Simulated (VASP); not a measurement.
A convergence study with VASP on WSi₂ (MoSi2 type): one setting is varied, all else stays as given below, so the limit is that of these other settings. The cell's lengths are 1 % over those of the tabulated start and one atom is moved, so it is off equilibrium.

```yaml
crystal:
  lattice:
    - [-1.62105, 1.62105, 3.95415]
    - [1.62105, -1.62105, 3.95415]
    - [1.62105, 1.62105, -3.95415]
  atoms:
    - { symbol: Si, position: [0.66500, 0.66500, 0.00000] }
    - { symbol: Si, position: [0.33500, 0.33500, 0.00000] }
    - { symbol: W, position: [0.00000, 0.01869, 0.01869] }
```

The numbers are results of PBE GGA, VASP's PBE PAW potentials (set 64) (plane waves; VASP), not measurements. The tightest run used: 1000 eV cut-off, 15×15×15 Γ-centred mesh, first-order Methfessel-Paxton smearing of 0.10 eV, potentials Si W_sv.

The reference is ENCUT = 1000, which took about 20 core-minutes. The timings are rough (shared machines, no repeats); factors under 2 mean little.

Of the settings ENCUT = 150; ENCUT = 200; ENCUT = 250; ENCUT = 300; ENCUT = 350; ENCUT = 400; ENCUT = 450; ENCUT = 500; ENCUT = 550; ENCUT = 600; ENCUT = 650; ENCUT = 700; ENCUT = 750; ENCUT = 800; ENCUT = 850; ENCUT = 1000, which is the lowest that keeps the difference from the reference in E (eV/atom) within 0.001 from there on, and what does it cost?

ENCUT = 400; its cost over the reference is about 1/5.
```csv
setting,difference in E (eV/atom),cost over the reference
ENCUT = 150,0.0839,about 1/20
ENCUT = 200,0.0363,about 1/10
ENCUT = 250,0.0141,about 1/10
ENCUT = 300,0.0057,about 1/6
ENCUT = 350,0.0018,about 1/6
ENCUT = 400,0.0004,about 1/5
ENCUT = 450,0.0001,about 1/4
ENCUT = 500,0.0001,about 1/3
ENCUT = 550,0.0001,about 1/3
ENCUT = 600,0.0000,within a factor of 2
ENCUT = 650,0.0000,within a factor of 2
ENCUT = 700,0.0000,within a factor of 2
ENCUT = 750,0.0000,within a factor of 2
ENCUT = 800,0.0000,within a factor of 2
ENCUT = 850,0.0000,within a factor of 2
ENCUT = 1000,0.0000,reference
```

Left out are rungs that failed or repeat a setting and relaxations that didn't move; long series are thinned to 24 rows.

The compound is WSi2 in the MoSi2 type structure. The cell was not relaxed at this level, it is distorted from the ideal structure.
